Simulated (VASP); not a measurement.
A convergence study with VASP on Ag (fcc): one setting is varied, all else stays as given below, so the limit is that of these other settings.

```yaml
crystal:
  lattice:
    - [0.00000, 2.04500, 2.04500]
    - [2.04500, 0.00000, 2.04500]
    - [2.04500, 2.04500, 0.00000]
  atoms:
    - { symbol: Ag, position: [0.00000, 0.00000, 0.00000] }
```

The numbers are results of PBEsol GGA, VASP's PBE PAW potentials (set 64) (plane waves; VASP), not measurements. The tightest run used: 550 eV cut-off, 25×25×25 Γ-centred mesh, first-order Methfessel-Paxton smearing of 0.10 eV, potentials Ag.

Task: The settings run are 1×1×1 mesh; 2×2×2 mesh; 3×3×3 mesh; 4×4×4 mesh; 5×5×5 mesh; 6×6×6 mesh; 7×7×7 mesh; 8×8×8 mesh; 9×9×9 mesh; 10×10×10 mesh; 11×11×11 mesh; 12×12×12 mesh; 14×14×14 mesh; 15×15×15 mesh; 16×16×16 mesh; 17×17×17 mesh; 18×18×18 mesh; 19×19×19 mesh; 20×20×20 mesh; 21×21×21 mesh; 22×22×22 mesh; 23×23×23 mesh; 24×24×24 mesh; 25×25×25 mesh. From which on does the stress (every component) stay within 0.2 GPa of the tightest run?

Result: From 12×12×12 mesh on: it is off by 0.13 there and by no more than 0.2 in any finer run, while 11×11×11 mesh is off by 0.41.
| setting | E (eV/atom) | pressure (GPa) | irreducible k-points | difference judged (GPa) |
|---|---|---|---|---|
| 1×1×1 mesh | -10.9907 | -81.01 | 1 | 77.85 |
| 2×2×2 mesh | -1.2711 | 20.88 | 3 | 24.04 |
| 3×3×3 mesh | -3.6251 | -6.34 | 4 | 3.17 |
| 4×4×4 mesh | -3.1198 | -2.08 | 8 | 1.08 |
| 5×5×5 mesh | -3.4236 | -4.04 | 10 | 0.88 |
| 6×6×6 mesh | -3.2331 | -2.41 | 16 | 0.75 |
| 7×7×7 mesh | -3.3550 | -3.55 | 20 | 0.38 |
| 8×8×8 mesh | -3.2731 | -2.58 | 29 | 0.58 |
| 9×9×9 mesh | -3.3232 | -3.35 | 35 | 0.19 |
| 10×10×10 mesh | -3.2898 | -2.81 | 47 | 0.35 |
| 11×11×11 mesh | -3.3070 | -3.57 | 56 | 0.41 |
| 12×12×12 mesh | -3.2989 | -3.04 | 72 | 0.13 |
| 14×14×14 mesh | -3.3041 | -3.27 | 104 | 0.11 |
| 15×15×15 mesh | -3.3006 | -3.26 | 120 | 0.10 |
| 16×16×16 mesh | -3.3054 | -3.16 | 145 | 0.01 |
| 17×17×17 mesh | -3.3005 | -3.15 | 165 | 0.01 |
| 18×18×18 mesh | -3.3070 | -3.15 | 195 | 0.02 |
| 19×19×19 mesh | -3.3005 | -3.14 | 220 | 0.02 |
| 20×20×20 mesh | -3.3071 | -3.14 | 256 | 0.03 |
| 21×21×21 mesh | -3.3013 | -3.18 | 286 | 0.02 |
| 22×22×22 mesh | -3.3066 | -3.14 | 328 | 0.03 |
| 23×23×23 mesh | -3.3022 | -3.16 | 364 | 0.00 |
| 24×24×24 mesh | -3.3063 | -3.19 | 413 | 0.02 |
| 25×25×25 mesh | -3.3030 | -3.16 | 455 | 0.00 |

Left out are rungs that failed or repeat a setting and relaxations that didn't move; long series are thinned to 24 rows.

The compound is Ag in the fcc structure. The cell was not relaxed at this level.
